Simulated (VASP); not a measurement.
## Interstitial C in a supercell of Al

Aim: the formation energy and local structure of interstitial C in Al.

Main program and level: VASP 6.6.1; PBEsol; plane waves and PAW (Al), in the first sound run; inputs show where later runs differ.

Most raw output is cut from this account.

## Step 1: The host crystal

It takes space group Fm-3m (No. 225, cubic). The conventional cell has a = 4.050 Å, b = 4.050 Å, c = 4.050 Å, α = 90.00°, β = 90.00°, γ = 90.00°. Nearest to Al lie 12 Al at 2.86 Å.

## Step 2: Relaxing the host crystal

Cell and atoms are relaxed first, so that later runs start from this functional's own cell.

Input file INCAR:

```
SYSTEM = Al
PREC = Accurate
ENCUT = 400
EDIFF = 1E-06
NELM = 120
ISMEAR = 1
SIGMA = 0.15
LREAL = .FALSE.
ALGO = Normal
GGA = PS
NBANDS = 7
LORBIT = 11
LWAVE = .FALSE.
LCHARG = .FALSE.
KPAR = 4
LASPH = .TRUE.
IBRION = 2
NSW = 40
ISIF = 3
EDIFFG = -0.02
POTIM = 0.4
```

Input file POSCAR:

```
Al
1.0
    0.0000000000      2.0250000000      2.0250000000
    2.0250000000      0.0000000000      2.0250000000
    2.0250000000      2.0250000000      0.0000000000
Al
1
Direct
    0.0000000000      0.0000000000      0.0000000000
```

Input file KPOINTS:

```
Automatic mesh
0
Gamma
14 14 14
0 0 0
```

PAW data sets: Al (PBE family, release 64).

Run with:

```sh
> mpirun -np 4 vasp_std
```

It took 4.8 s on 4 MPI ranks of Intel Xeon Platinum 8488C (Sapphire Rapids), shared host; peak memory 0.49 GiB; 16 s of CPU time.

This run has no spin polarisation. Its electron count is odd, so without a moment it is a metal by construction. The PAW data sets were made with PBE, which is usual practice but a small mismatch for other functionals. The run keeps the 48 symmetry operations of its start, so it cannot find a distortion of lower symmetry.

Relaxation path:

```
step  energy less that of the first step (eV)  largest force (eV/Å)  pressure (GPa)  volume (Å³)
   1                                   0.0000                0.0000           -2.23        16.61
   2                                  -0.0034                0.0000           -0.16        16.17
```

```
conventional cell, symmetrised  before  after  change
                         a (Å)   4.050  4.014  -0.9 %
                         b (Å)   4.050  4.014  -0.9 %
                         c (Å)   4.050  4.014  -0.9 %
              volume (Å³/atom)   16.61  16.17  -2.7 %
```

Final coordinates:

```xyz
1
Lattice="0.0000 2.0069 2.0069 2.0069 0.0000 2.0069 2.0069 2.0069 0.0000" Properties=species:S:1:pos:R:3 pbc="T T T"
Al    0.0000    0.0000    0.0000
```

Numbers from this step:

* electronic cycles: 14
* electrons: 3
* free energy (TOTEN): -4.085 eV
* Fermi energy: 8.121 eV
* metallic: yes

The run ended after 2 ionic steps, 0.003 eV below its first step, once forces and stress met EDIFFG = -0.02.

## Step 3: The supercell without the defect

System of this step: Al. It takes space group Fm-3m (No. 225, cubic). Conventional cell: a = 4.014 Å, b = 4.014 Å, c = 4.014 Å, α = 90.00°, β = 90.00°, γ = 90.00°. Nearest to Al lie 12 Al at 2.84 Å.

The same cell, mesh and cutoff without the defect give the energy to subtract and, in a gapped host, the band edges to count from, so that most errors cancel.

Input file INCAR:

```
SYSTEM = Al
PREC = Normal
ENCUT = 400
EDIFF = 1E-05
NELM = 120
ISMEAR = 1
SIGMA = 0.2
LREAL = Auto
ALGO = Fast
GGA = PS
NBANDS = 72
LORBIT = 11
LWAVE = .FALSE.
LCHARG = .FALSE.
KPAR = 4
LASPH = .TRUE.
```

Input file POSCAR:

```
Al
1.0
    8.0276852284      0.0000000000      0.0000000000
    0.0000000000      8.0276852284      0.0000000000
    0.0000000000      0.0000000000      8.0276852284
Al
32
Direct
    0.5000000000      0.0000000000      0.0000000000
    0.7500000000      0.2500000000      0.0000000000
    0.7500000000      0.0000000000      0.2500000000
    0.0000000000      0.0000000000      0.0000000000
    0.2500000000      0.2500000000      0.0000000000
    0.5000000000      0.5000000000      0.0000000000
    0.7500000000      0.7500000000      0.0000000000
    0.2500000000      0.0000000000      0.2500000000
    0.5000000000      0.2500000000      0.2500000000
    0.7500000000      0.5000000000      0.2500000000
    0.5000000000      0.0000000000      0.5000000000
    0.7500000000      0.2500000000      0.5000000000
    0.7500000000      0.0000000000      0.7500000000
    0.0000000000      0.5000000000      0.0000000000
    0.2500000000      0.7500000000      0.0000000000
    0.0000000000      0.2500000000      0.2500000000
    0.2500000000      0.5000000000      0.2500000000
    0.5000000000      0.7500000000      0.2500000000
    0.0000000000      0.0000000000      0.5000000000
    0.2500000000      0.2500000000      0.5000000000
    0.5000000000      0.5000000000      0.5000000000
    0.7500000000      0.7500000000      0.5000000000
    0.2500000000      0.0000000000      0.7500000000
    0.5000000000      0.2500000000      0.7500000000
    0.7500000000      0.5000000000      0.7500000000
    0.0000000000      0.7500000000      0.2500000000
    0.0000000000      0.5000000000      0.5000000000
    0.2500000000      0.7500000000      0.5000000000
    0.0000000000      0.2500000000      0.7500000000
    0.2500000000      0.5000000000      0.7500000000
    0.5000000000      0.7500000000      0.7500000000
    0.0000000000      0.7500000000      0.7500000000
```

Input file KPOINTS:

```
Automatic mesh
0
Monkhorst-Pack
4 4 4
0 0 0
```

Run with:

```sh
> mpirun -np 4 vasp_std
```

Elapsed: 22 s, on 4 MPI ranks; peak memory 1.1 GiB.

Numbers from this step:

* electronic cycles: 12
* electrons: 96
* free energy (TOTEN): -131.1080 eV
* energy at zero smearing: -131.1031 eV
* Fermi energy: 8.124 eV

The host is treated as a metal, as its relaxation found a gap under 0.3 eV or none, and only the neutral defect is run.

## Step 4: Reference C

This step: PBEsol; plane waves and PAW (C) (VASP 6.6.1).

System of this step: C. The structure is cubic, space group Fd-3m (No. 227). The conventional cell has a = 3.570 Å, b = 3.570 Å, c = 3.570 Å, α = 90.00°, β = 90.00°, γ = 90.00°. C has 4 C at 1.55 Å nearest.

The reference for C is its crystal, relaxed at the cutoff of the large cell.

Input file INCAR:

```
SYSTEM = C
PREC = Normal
ENCUT = 400
EDIFF = 1E-05
NELM = 120
ISMEAR = 0
SIGMA = 0.1
LREAL = Auto
ALGO = Fast
GGA = PS
NBANDS = 10
LORBIT = 11
LWAVE = .FALSE.
LCHARG = .FALSE.
KPAR = 4
LASPH = .TRUE.
IBRION = 2
NSW = 25
ISIF = 3
EDIFFG = -0.02
POTIM = 0.4
```

Input file POSCAR:

```
C
1.0
    0.0000000000      1.7850000000      1.7850000000
    1.7850000000      0.0000000000      1.7850000000
    1.7850000000      1.7850000000      0.0000000000
C
2
Direct
    0.0000000000      0.0000000000      0.0000000000
    0.2500000000      0.2500000000      0.2500000000
```

Input file KPOINTS:

```
Automatic mesh
0
Gamma
13 13 13
0 0 0
```

The projector-augmented-wave data sets are C (PBE family, release 64).

Run with:

```sh
> mpirun -np 4 vasp_std
```

Wall time 3.6 s (4 MPI ranks); peak memory 0.4 GiB; 12 s of CPU time.

The gap is read on the k-mesh alone, so it is an upper bound where the band edges lie off the mesh.

Relaxation path:

```
step  energy less that of the first step (eV)  largest force (eV/Å)  pressure (GPa)  volume (Å³)
   1                                   0.0000                0.0000           -9.41        11.37
   2                                  -0.0007                0.0000            9.66        10.94
   3                                  -0.0068                0.0000           -0.03        11.15
```

```
conventional cell, symmetrised  before  after  change
                         a (Å)   3.570  3.546  -0.7 %
                         b (Å)   3.570  3.546  -0.7 %
                         c (Å)   3.570  3.546  -0.7 %
              volume (Å³/atom)    5.69   5.57  -2.0 %
```

The relaxed structure:

```
C
1.0
     0.00000    1.77304    1.77304
     1.77304    0.00000    1.77304
     1.77304    1.77304    0.00000
C
2
Direct
  0.00000 0.00000 0.00000
  0.25000 0.25000 0.25000
```

This step gave:

```
electronic cycles              : 18
electrons                      : 8
free energy (TOTEN)            : -19.26 eV
Fermi energy                   : 10.47 eV
metallic                       : no
gap on the k-mesh              : 4.030 eV
least direct gap on the k-mesh : 5.583 eV
```

The run ended after 3 ionic steps, 0.007 eV below its first step, once forces and stress met EDIFFG = -0.02.

Energy at zero smearing: -19.26447 eV.

## Step 5: The defect cell

This step: PBEsol; plane waves and PAW (Al, C) (VASP 6.6.1).

System of this step: Al32C. The cell holds 33 atoms: 32 Al and 1 C. Cell: a = 8.028 Å, b = 8.028 Å, c = 8.028 Å, α = 90.0°, β = 90.0°, γ = 90.0°. It derives from Al. Nearest the centre at fractional (0.125, 0.125, 0.125): C33 at 0.00 Å, Al4 at 1.74 Å, Al5 at 1.74 Å, Al8 at 1.74 Å, Al16 at 1.74 Å, Al29 at 3.33 Å, Al23 at 3.33 Å, Al2 at 3.33 Å.

The host is treated as a metal, since its gap is under 0.3 eV or closed. The run keeps 24 symmetry operations, which cuts the number of k-points but bars distortions that break them. The atoms relax at the host's fixed cell.

Input file INCAR:

```
SYSTEM = Al32C
PREC = Normal
ENCUT = 400
EDIFF = 1E-05
NELM = 120
ISMEAR = 1
SIGMA = 0.2
LREAL = Auto
ALGO = Fast
GGA = PS
NBANDS = 76
LORBIT = 11
LWAVE = .FALSE.
LCHARG = .TRUE.
KPAR = 4
LASPH = .TRUE.
IBRION = 2
NSW = 50
ISIF = 2
EDIFFG = -0.03
POTIM = 0.4
MAXMIX = 40
ISYM = 2
```

Input file POSCAR:

```
Al32C
1.0
    8.0276852284      0.0000000000      0.0000000000
    0.0000000000      8.0276852284      0.0000000000
    0.0000000000      0.0000000000      8.0276852284
Al C
32 1
Direct
    0.5000000000      0.0000000000      0.0000000000
    0.7500000000      0.2500000000      0.0000000000
    0.7500000000      0.0000000000      0.2500000000
    0.0000000000      0.0000000000      0.0000000000
    0.2500000000      0.2500000000      0.0000000000
    0.5000000000      0.5000000000      0.0000000000
    0.7500000000      0.7500000000      0.0000000000
    0.2500000000      0.0000000000      0.2500000000
    0.5000000000      0.2500000000      0.2500000000
    0.7500000000      0.5000000000      0.2500000000
    0.5000000000      0.0000000000      0.5000000000
    0.7500000000      0.2500000000      0.5000000000
    0.7500000000      0.0000000000      0.7500000000
    0.0000000000      0.5000000000      0.0000000000
    0.2500000000      0.7500000000      0.0000000000
    0.0000000000      0.2500000000      0.2500000000
    0.2500000000      0.5000000000      0.2500000000
    0.5000000000      0.7500000000      0.2500000000
    0.0000000000      0.0000000000      0.5000000000
    0.2500000000      0.2500000000      0.5000000000
    0.5000000000      0.5000000000      0.5000000000
    0.7500000000      0.7500000000      0.5000000000
    0.2500000000      0.0000000000      0.7500000000
    0.5000000000      0.2500000000      0.7500000000
    0.7500000000      0.5000000000      0.7500000000
    0.0000000000      0.7500000000      0.2500000000
    0.0000000000      0.5000000000      0.5000000000
    0.2500000000      0.7500000000      0.5000000000
    0.0000000000      0.2500000000      0.7500000000
    0.2500000000      0.5000000000      0.7500000000
    0.5000000000      0.7500000000      0.7500000000
    0.0000000000      0.7500000000      0.7500000000
    0.1250000000      0.1250000000      0.1250000000
```

Input file KPOINTS:

```
Automatic mesh
0
Monkhorst-Pack
4 4 4
0 0 0
```

PAW data sets: Al and C (PBE family, release 64).

Run with:

```sh
> mpirun -np 4 vasp_std
```

Run time: 2.2 min. Hardware: 4 MPI ranks; peak memory 1.3 GiB.

The run keeps the 24 symmetry operations of its start, so it cannot find a distortion of lower symmetry.

Step by step:

```
step  energy less that of the first step (eV)  largest force (eV/Å)
   1                                   0.0000                4.4058
   2                                  -1.4416                0.2327
   3                                  -1.4456                0.2500
   4                                  -1.4821                0.1547
   5                                  -1.5021                0.1471
   6                                  -1.5101                0.0689
   7                                  -1.5139                0.0391
   8                                  -1.5150                0.0720
   9                                  -1.5158                0.0094
```

The atoms that moved most (Å):

```
atom      dx      dy      dz  length
 Al4  -0.107  -0.107  -0.107   0.186
 Al5   0.107   0.107  -0.107   0.186
 Al8   0.107  -0.107   0.107   0.186
Al16  -0.107   0.107   0.107   0.186
 Al1   0.017  -0.024  -0.024   0.038
Al19  -0.024  -0.024   0.017   0.038
Al14  -0.024   0.017  -0.024   0.038
 Al2  -0.017   0.024  -0.024   0.038
```

The relaxed structure:

```
Al C
1.0
     8.02769    0.00000    0.00000
     0.00000    8.02769    0.00000
     0.00000    0.00000    8.02769
Al C
32 1
Cartesian
  4.0313 -0.0236 -0.0236
  6.0033 2.0305 -0.0236
  6.0033 -0.0236 2.0305
  -0.1074 -0.1074 -0.1074
  2.1143 2.1143 -0.1074
  4.0348 4.0348 -0.0038
  5.9998 5.9998 -0.0038
  2.1143 -0.1074 2.1143
  4.0313 2.0305 2.0305
  5.9998 4.0348 2.0107
  4.0348 -0.0038 4.0348
  5.9998 2.0107 4.0348
  5.9998 -0.0038 5.9998
  -0.0236 4.0313 -0.0236
  2.0305 6.0033 -0.0236
  -0.1074 2.1143 2.1143
  2.0305 4.0313 2.0305
  4.0348 5.9998 2.0107
  -0.0236 -0.0236 4.0313
  2.0305 2.0305 4.0313
  4.0265 4.0265 4.0265
  6.0081 6.0081 4.0265
  2.0305 -0.0236 6.0033
  4.0348 2.0107 5.9998
  6.0081 4.0265 6.0081
  -0.0236 6.0033 2.0305
  -0.0038 4.0348 4.0348
  2.0107 5.9998 4.0348
  -0.0236 2.0305 6.0033
  2.0107 4.0348 5.9998
  4.0265 6.0081 6.0081
  -0.0038 5.9998 5.9998
  1.0035 1.0035 1.0035
```

Numbers from this step:

| Quantity | Value |
| --- | --- |
| electronic cycles | 62 |
| electrons | 100 |
| free energy (TOTEN) | -138.7247 eV |
| energy at zero smearing | -138.7287 eV |
| Fermi energy | 8.188 eV |
| metallic | yes |

Valence density in the ac plane at fractional y = 0.125, through the centre, with atoms of C within 0.45 Å of it. It is the smooth field of the valence electrons, not physical close to the nuclei.

Ten steps, logarithmic in the rise over the least value, from '0' (0.2 e/Å³) to '9' (1.6 e/Å³), each cell a mean:
```
2344321223333333333221
1100112233333333333322
2100122333333323333332
2211223333333333333333
3322333333223333323333
3333333333233333333333
3322333333333333333333
3222233323333333333233
3222233323333333333333
3322333333333333333333
3333333333333333323333
3322333333333333223333
2211223333333333333333
2100122333333223333332
1100112233333333333322
2344321223333333333221
4677642122333333332212
6899863112333223332113
7999974001232222321004
7999974001232222321004
6899863112333223332113
4677642122333333332212
```
Columns run along a (8.0 Å), rows up along c (8.0 Å). Atoms in or near the plane, at fractional coordinates: C at (0.13, 0.13).

The run ended after 9 ionic steps, 1.516 eV below its first step, once the forces on the free atoms met EDIFFG = -0.03.

C is held at its start by the symmetry kept, and its nearest atoms are 4 Al at 1.92 Å.

## Step 6: Putting the energies together

This step: point defect, PBEsol; plane waves and PAW (VASP 6.6.1).

This step runs nothing: it gathers the runs above.

This step gave:

```yaml
formation_energy_of_the_neutral_defect: 2.007 eV
```

Formation energy:

```
formation energy (eV)  largest move (Å)
                2.007             0.186
```

E_f is E(defect cell) less E(perfect cell), corrected for the atoms exchanged with their references.

References, in eV an atom: C -9.632 (crystal Fd-3m) and Al -4.097 (the host). They were run at the supercell's cutoff and functional, without U, and count each element from its own phase.

## Step 7: Outcome

| Item | Value |
| --- | --- |
| formation energy at charge 0 | 2.007 eV |

In words: Interstitial C costs 2.01 eV at the one site run, which need not be the lowest, with every exchanged atom at the energy of its element. C is held at its start by the symmetry kept, and its nearest atoms are 4 Al at 1.92 Å. With metallic smearing the value can move by tenths of an eV with the k mesh. The supercell of 32 atoms is small, so interactions between images remain.

[Lines on the potential files, build, host, timing and source positions are cut from VASP's logs without a mark.]

[Logs are printed without paths, hosts, clocks, repeated set-up lines and the standing remarks that a program may print on its own settings, such as how far it seeks lower states.]

[Hosts, paths, dates, database ids (printed as entryN), source tags and the programs' standing remarks are cut or masked in the printed files.]

[Runs that stopped without an error message from VASP are left out.]

[In band tables of VASP the shares of atoms and orbitals are scaled to a sum of 1 inside the atoms' spheres.]
